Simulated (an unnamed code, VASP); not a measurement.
Two plane-wave programs on Zr2NF2

```xyz
5
Lattice="3.1241 0.0000 0.0000 -1.5621 2.7056 0.0000 0.0000 0.0000 34.0000" Properties=species:S:1:pos:R:3 pbc="T T T"
Zr    0.0000    1.8037   18.3495
Zr    1.5621    0.9019   15.6505
N     0.0000    0.0000   17.0000
F     0.0000    0.0000   19.7500
F     0.0000    0.0000   14.2500
```

The cell was built by a generator and needn't be a form met in nature.

Alike in both runs: functional PBE; dispersion D3(BJ); k mesh 15 × 15 × 1; occupations gaussian, width 0.1 eV; no spin polarisation.

The unnamed code relaxed the structure, and its values are those at the end. VASP's run is a single point on that final structure, the one shown.

|  | VASP | unnamed code |
| --- | --- | --- |
| version | VASP 6.6.1 | unnamed code |
| potentials or method | VASP PAW PBE potentials, release 64 (Zr_sv, N, F) | scalar-relativistic, plane waves, PAW |
| plane-wave cutoff (eV) | 520 | 420 |
| valence electrons in the cell | 43 | 43 |

|  | VASP | unnamed code | unnamed code less VASP |
| --- | --- | --- | --- |
| gap on the k mesh at the Fermi level (eV) | none | none | - |
| rms of the force components (eV/Å) | 0.010 | 0.000 | -0.0101 |
| work function, face that differs most (eV) | 4.19 | 4.17 | -0.025 |

A gap of «none» marks a metal or a gap that the smearing closes.

Caveats: an odd number of electrons without spin polarisation forces a metal; a magnetic or distorted state may lie lower.
